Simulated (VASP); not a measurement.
**AlPt9: core-level shifts**

Wanted: the chemical shifts that photoemission would resolve in AlPt9.

Method: PBE; plane waves and PAW (Al, Pt), in the first sound run; inputs show where later runs differ, in VASP 6.6.1.

This is a report of a sequence of runs, with most program output left out.

### 1. The structure

The cell holds 20 atoms: 2 Al and 18 Pt. Cell: a = 5.614 Å, b = 5.614 Å, c = 21.940 Å, α = 90.0°, β = 90.0°, γ = 90.0°. It derives from Pt. Al replaces host atoms (quarter in the top layer, both faces). Regions: layer 1, 4 atoms (3 Pt and 1 Al); layer 2, 4 atoms (4 Pt); layer 3, 4 atoms (4 Pt); other layers, 8 atoms (7 Pt and 1 Al). Vacuum lies along c.

### 2. Relaxation

The free atoms are relaxed first inside the given cell, which is kept (ISIF = 0), since core levels depend on the positions.

INCAR

```
SYSTEM = AlPt9
PREC = Normal
ENCUT = 330
EDIFF = 1E-05
NELM = 100
ISMEAR = 0
SIGMA = 0.1
LREAL = Auto
ALGO = Fast
GGA = PE
NBANDS = 115
LASPH = .TRUE.
LWAVE = .FALSE.
LCHARG = .FALSE.
NCORE = 8
IBRION = 2
NSW = 50
ISIF = 0
EDIFFG = -0.05
```

POSCAR

```
AlPt9
1.0
    5.6144278426      0.0000000000      0.0000000000
    0.0000000000      5.6144278426      0.0000000000
    0.0000000000      0.0000000000     21.9400000000
Al Pt
2 18
Selective dynamics
Direct
    0.0000000000      0.0000000000      0.6809480400  T T T
    0.0000000000      0.0000000000      0.3190519600  T T T
    0.5000000000      0.0000000000      0.6809480400  T T T
    0.0000000000      0.5000000000      0.6809480400  T T T
    0.5000000000      0.5000000000      0.6809480400  T T T
    0.2500000000      0.2500000000      0.5904740200  T T T
    0.7500000000      0.2500000000      0.5904740200  T T T
    0.2500000000      0.7500000000      0.5904740200  T T T
    0.7500000000      0.7500000000      0.5904740200  T T T
    0.0000000000      0.0000000000      0.5000000000  F F F
    0.5000000000      0.0000000000      0.5000000000  F F F
    0.0000000000      0.5000000000      0.5000000000  F F F
    0.5000000000      0.5000000000      0.5000000000  F F F
    0.2500000000      0.2500000000      0.4095259800  T T T
    0.7500000000      0.2500000000      0.4095259800  T T T
    0.2500000000      0.7500000000      0.4095259800  T T T
    0.7500000000      0.7500000000      0.4095259800  T T T
    0.5000000000      0.0000000000      0.3190519600  T T T
    0.0000000000      0.5000000000      0.3190519600  T T T
    0.5000000000      0.5000000000      0.3190519600  T T T
```

KPOINTS

```
Automatic mesh
0
Gamma
3 3 1
0 0 0
```

PAW data sets: Al and Pt (PBE family, release 64).

Run with:

```console
> mpirun -np 8 vasp_std
```

The job ended after 1.9 min (8 MPI ranks of AMD EPYC 7R43, shared host; peak memory 0.88 GiB).

The run keeps the 16 symmetry operations of its start, so it cannot find a distortion of lower symmetry.

The steps of the relaxation:

```
step  energy less that of the first step (eV)  largest force (eV/Å)
   1                                   0.0000                0.6957
   2                                  -0.1497                0.5523
   3                                  -0.1766                0.3613
   4                                  -0.1792                0.4101
   5                                  -0.2023                0.3439
   6                                  -0.2373                0.1676
   7                                  -0.2493                0.0957
   8                                  -0.2497                0.0627
   9                                  -0.2497                0.0735
  10                                  -0.2512                0.0433
```

The atoms that moved most (Å):

```
atom     dx     dy      dz  length
 Al1  0.000  0.000  -0.197   0.197
 Al2  0.000  0.000   0.197   0.197
 Pt3  0.000  0.000  -0.046   0.046
 Pt4  0.000  0.000  -0.046   0.046
Pt19  0.000  0.000   0.046   0.046
Pt18  0.000  0.000   0.046   0.046
 Pt9  0.009  0.009   0.015   0.020
Pt17  0.009  0.009  -0.015   0.020
```

The relaxed structure:

```cif
data_structure
_symmetry_space_group_name_H-M 'P 1'
_symmetry_Int_Tables_number 1
_cell_length_a 5.6144
_cell_length_b 5.6144
_cell_length_c 21.9400
_cell_angle_alpha 90.000
_cell_angle_beta 90.000
_cell_angle_gamma 90.000
_cell_volume 691.59
loop_
_atom_site_label
_atom_site_type_symbol
_atom_site_fract_x
_atom_site_fract_y
_atom_site_fract_z
_atom_site_occupancy
Al1 Al 0.00000 0.00000 0.67197 1
Al2 Al 0.00000 0.00000 0.32803 1
Pt3 Pt 0.50000 0.00000 0.67887 1
Pt4 Pt 0.00000 0.50000 0.67887 1
Pt5 Pt 0.50000 0.50000 0.68014 1
Pt6 Pt 0.24837 0.24837 0.59117 1
Pt7 Pt 0.75163 0.24837 0.59117 1
Pt8 Pt 0.24837 0.75163 0.59117 1
Pt9 Pt 0.75163 0.75163 0.59117 1
Pt10 Pt 0.00000 0.00000 0.50000 1
Pt11 Pt 0.50000 0.00000 0.50000 1
Pt12 Pt 0.00000 0.50000 0.50000 1
Pt13 Pt 0.50000 0.50000 0.50000 1
Pt14 Pt 0.24837 0.24837 0.40883 1
Pt15 Pt 0.75163 0.24837 0.40883 1
Pt16 Pt 0.24837 0.75163 0.40883 1
Pt17 Pt 0.75163 0.75163 0.40883 1
Pt18 Pt 0.50000 0.00000 0.32113 1
Pt19 Pt 0.00000 0.50000 0.32113 1
Pt20 Pt 0.50000 0.50000 0.31986 1
```

Numbers from this step:

* free energy (TOTEN): -115.0816 eV
* energy at zero smearing: -114.9699 eV
* Fermi energy: 1.671 eV

The forces on the free atoms are under 0.05 eV/Å.

### 3. Initial state

The cell without a hole gives, with ICORELEVEL = 1, the Kohn-Sham core levels of the initial state.

INCAR

```
SYSTEM = AlPt9
PREC = Normal
ENCUT = 330
EDIFF = 1E-05
NELM = 120
ISMEAR = 0
SIGMA = 0.1
LREAL = Auto
ALGO = Fast
GGA = PE
NBANDS = 115
LASPH = .TRUE.
LORBIT = 11
LWAVE = .FALSE.
LCHARG = .FALSE.
KPAR = 2
NCORE = 4
ICORELEVEL = 1
ISIF = 0
LVHAR = .TRUE.
```

POSCAR

```
AlPt9
1.0
    5.6144278426      0.0000000000      0.0000000000
    0.0000000000      5.6144278426      0.0000000000
    0.0000000000      0.0000000000     21.9400000000
Al Pt
2 18
Direct
    0.0000000000      0.0000000000      0.6719733413
    0.0000000000      0.0000000000      0.3280266587
    0.5000000000      0.0000000000      0.6788713787
    0.0000000000      0.5000000000      0.6788713787
    0.5000000000      0.5000000000      0.6801440406
    0.2483699261      0.2483699261      0.5911670287
    0.7516300739      0.2483699261      0.5911670287
    0.2483699261      0.7516300739      0.5911670287
    0.7516300739      0.7516300739      0.5911670287
    0.0000000000      0.0000000000      0.5000000000
    0.5000000000      0.0000000000      0.5000000000
    0.0000000000      0.5000000000      0.5000000000
    0.5000000000      0.5000000000      0.5000000000
    0.2483699261      0.2483699261      0.4088329713
    0.7516300739      0.2483699261      0.4088329713
    0.2483699261      0.7516300739      0.4088329713
    0.7516300739      0.7516300739      0.4088329713
    0.5000000000      0.0000000000      0.3211286213
    0.0000000000      0.5000000000      0.3211286213
    0.5000000000      0.5000000000      0.3198559594
```

KPOINTS

```
Automatic mesh
0
Gamma
4 4 1
0 0 0
```

Run with:

```console
> mpirun -np 8 vasp_std
```

Run time: 54 s. Hardware: 8 MPI ranks; peak memory 1.4 GiB.

These are scalar-relativistic Kohn-Sham levels of the ground state, with no core hole, so they are not binding energies.

This step gave:

```yaml
free_energy_toten: -114.5102 eV
energy_at_zero_smearing: -114.4077 eV
fermi_energy: 1.673 eV
```

The two shallowest core shells; atoms whose shallowest level rounds to another's at 0.01 eV are left out. Core levels, by row:

```
atom  shell  level below the Fermi level (eV)
 Al1     2s                             103.5
 Al1     2p                             64.93
 Pt3     4f                             66.28
 Pt3     5p                             51.91
 Pt5     4f                              66.3
 Pt5     5p                             51.88
 Pt6     4f                             67.03
 Pt6     5p                              52.6
Pt10     4f                             67.19
Pt10     5p                             52.72
Pt13     4f                              66.5
Pt13     5p                             52.15
```

### 4. Core hole, atom Pt5

This step: final-state core hole with the electron kept at the Fermi level, PBE; plane waves and PAW (Pt, Al, Pt) (VASP 6.6.1).

System of this step: AlPt9. The cell holds 20 atoms: 18 Pt and 2 Al. Its edges and angles: a = 5.614 Å, b = 5.614 Å, c = 21.940 Å, α = 90.0°, β = 90.0°, γ = 90.0°. It derives from Pt. Al replaces host atoms (quarter in the top layer, both faces). Vacuum lies along c.

A core electron of Pt5 (4f) is moved to the Fermi level; this atom comes first in POSCAR as a species of its own.

INCAR, as its differences from that of step 3:

```diff
@@ -12,3 +12,2 @@
 LASPH = .TRUE.
-LORBIT = 11
 LWAVE = .FALSE.
@@ -17,4 +16,7 @@
 NCORE = 4
-ICORELEVEL = 1
+ICORELEVEL = 2
+CLNT = 1
+CLN = 4
+CLL = 3
+CLZ = 1
 ISIF = 0
-LVHAR = .TRUE.
```

POSCAR, as its differences from that of step 3:

```diff
@@ -5,5 +5,6 @@
     0.0000000000      0.0000000000     21.9400000000
-Al Pt
-2 18
+Pt Al Pt
+1 2 17
 Direct
+    0.5000000000      0.5000000000      0.6801440406
     0.0000000000      0.0000000000      0.6719733413
@@ -12,3 +13,2 @@
     0.0000000000      0.5000000000      0.6788713787
-    0.5000000000      0.5000000000      0.6801440406
     0.2483699261      0.2483699261      0.5911670287
```

KPOINTS is that of step 3.

PAW data sets: Pt, Al and Pt (PBE family, release 64).

Run with:

```console
> mpirun -np 8 vasp_std
```

Run time: 58 s. Hardware: 8 MPI ranks; peak memory 1.4 GiB; 7.6 min of CPU time.

This run has no spin polarisation.

Numbers from this step:

```yaml
free_energy_toten: -235.5453 eV
energy_at_zero_smearing: -235.4557 eV
fermi_energy: 1.686 eV
```

This is the reference for holes on Pt.

### 5. Core hole, atom Pt4

The same hole on the next atom.

INCAR is that of step 4.

POSCAR, as its differences from that of step 4:

```diff
@@ -8,3 +8,3 @@
 Direct
-    0.5000000000      0.5000000000      0.6801440406
+    0.0000000000      0.5000000000      0.6788713787
     0.0000000000      0.0000000000      0.6719733413
@@ -12,3 +12,3 @@
     0.5000000000      0.0000000000      0.6788713787
-    0.0000000000      0.5000000000      0.6788713787
+    0.5000000000      0.5000000000      0.6801440406
     0.2483699261      0.2483699261      0.5911670287
```

KPOINTS is that of step 4.

Run with:

```console
> mpirun -np 8 vasp_std
```

Wall time 92 s (8 MPI ranks); peak memory 1.4 GiB; 12 min of CPU time.

Against the hole on Pt5 the energy differs by +0.17 eV.

### 6. Core hole, atom Pt6

INCAR is that of step 5.

POSCAR, as its differences from that of step 5:

```diff
@@ -8,3 +8,3 @@
 Direct
-    0.0000000000      0.5000000000      0.6788713787
+    0.2483699261      0.2483699261      0.5911670287
     0.0000000000      0.0000000000      0.6719733413
@@ -12,4 +12,4 @@
     0.5000000000      0.0000000000      0.6788713787
+    0.0000000000      0.5000000000      0.6788713787
     0.5000000000      0.5000000000      0.6801440406
-    0.2483699261      0.2483699261      0.5911670287
     0.7516300739      0.2483699261      0.5911670287
```

KPOINTS is that of step 5.

Run with:

```console
> mpirun -np 8 vasp_std
```

The job ended after 76 s (8 MPI ranks; peak memory 1.4 GiB; 10 min of CPU time).

Against the hole on Pt5 the energy differs by +0.72 eV.

### 7. Summary

This step: core-level shifts, PBE; plane waves and PAW (VASP 6.6.1).

Derived from the runs above.

A positive shift is a higher binding energy. Cost is wall time times ranks on a shared host. Core-level shifts:

```
atom   region  shell  Kohn-Sham level below the Fermi level (eV)  initial-state shift (eV)  final-state shift (eV)  shifts are from  cost (core minutes)
 Pt5  layer 1     4f                                        66.3                         0                       0              Pt5                 7.73
 Pt4  layer 1     4f                                       66.28                   -0.0181                   0.172              Pt5                12.27
 Pt6  layer 2     4f                                       67.03                    0.7229                   0.723              Pt5                10.13
```

### 8. Results

- Pt4 4f (layer 1), from Pt5: initial state -0.02 eV, final state +0.17 eV
- Pt6 4f (layer 2), from Pt5: initial state +0.72 eV, final state +0.72 eV

Against Pt5, Pt4 is shifted by -0.02 eV in the initial state and by +0.17 eV with the hole; against Pt5, Pt6 is shifted by +0.72 eV in the initial state and by +0.72 eV with the hole (energies extrapolated to zero smearing). Only these atoms were given a hole, so other sites aren't ranked. The difference of the two pictures holds the screening of the hole, but also the cell's limits: holes repeat 5.6 Å apart, and the electron from the core stays in the cell, where it moves the Fermi energy by -0.02 to +0.03 eV, less than the shifts themselves. Cell size, mesh and smearing weren't varied between the hole runs, and no dipole correction was applied to the slab. On their mesh the free atoms carry forces of up to 0.13 eV/Å, since the relaxation used another. The other core electrons are frozen, spin-orbit splitting and multiplets are absent, and only shifts between atoms of one element are meaningful. Not tabulated here, as repeats of values shown or as unfit to read for their mesh, reference level or band range: core levels (core hole).

[Lines on the potential files, build, host, timing and source positions are cut from VASP's logs without a mark.]

[Logs are printed without paths, hosts, clocks, repeated set-up lines and the standing remarks that a program may print on its own settings, such as how far it seeks lower states.]

[Hosts, paths, dates, database ids (printed as entryN), source tags and the programs' standing remarks are cut or masked in the printed files.]
